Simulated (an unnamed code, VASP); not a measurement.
**Two plane-wave programs on La2Hf3O3**

```
CELL_PARAMETERS angstrom
-2.80716 2.80716 5.17083
2.80716 -2.80716 5.17083
2.80716 2.80716 -5.17083
ATOMIC_POSITIONS crystal
La 0.70718 0.70718 0.00000
La 0.29282 0.29282 0.00000
Hf 0.75000 0.25000 0.50000
Hf 0.25000 0.75000 0.50000
Hf 0.00000 0.00000 0.00000
O 0.50000 0.00000 0.50000
O 0.00000 0.50000 0.50000
O 0.50000 0.50000 0.00000
```

Alike in both runs: task single point; functional PBE; k mesh 4 × 4 × 4; occupations gaussian, width 0.1 eV; no spin polarisation.

|  | VASP | unnamed code |
| --- | --- | --- |
| version | VASP 6.6.1 | unnamed code |
| potentials or method | VASP PAW PBE potentials, release 64 (La, Hf_pv, O) | scalar-relativistic, plane waves, PAW |
| plane-wave cutoff (eV) | 520 | 420 |
| valence electrons in the cell | 70 | 118 |

|  | VASP | unnamed code | unnamed code less VASP |
| --- | --- | --- | --- |
| gap on the k mesh at the Fermi level (eV) | none | none | - |
| pressure (GPa) | -2.6 | -2.2 | +0.40 |
| largest component of the traceless stress (GPa) | 22.33 | 22.26 | -0.073 |
| rms of the force components (eV/Å) | 1.402 | 1.407 | +0.0050 |

Atom by atom the forces differ by 0.005 eV/Å (rms over components). A gap of «none» marks a metal or a gap that the smearing closes. The two sets of potentials don't hold the same shells in valence.

Caveats: the k mesh is coarse (spacing up to 0.40 Å⁻¹), so the values aren't converged; forces of over 1 eV/Å show positions far from the minimum, so gaps and moduli don't describe the material at rest. Spin-orbit coupling is left out, which matters for the levels of Hf, La.

How long it took:

|  | VASP | unnamed code |
| --- | --- | --- |
| wall time | not given | 10 s |
| run on | 1 core | 1 thread |
| processor | Intel Xeon 6975P-C (Granite Rapids) | Arm Neoverse V2 |
| launch command | `mpirun -np 1 vasp_std > vasp.out` | `dft run input.yaml --threads 1 --pin off --max-ram 2560MiB --backend cpu --events-out ev --progress --plain --runs-dir out` |

Each time is that of a single run on a shared host, so it is rough. A time includes anything else that the run computed. The unnamed code was a development build.
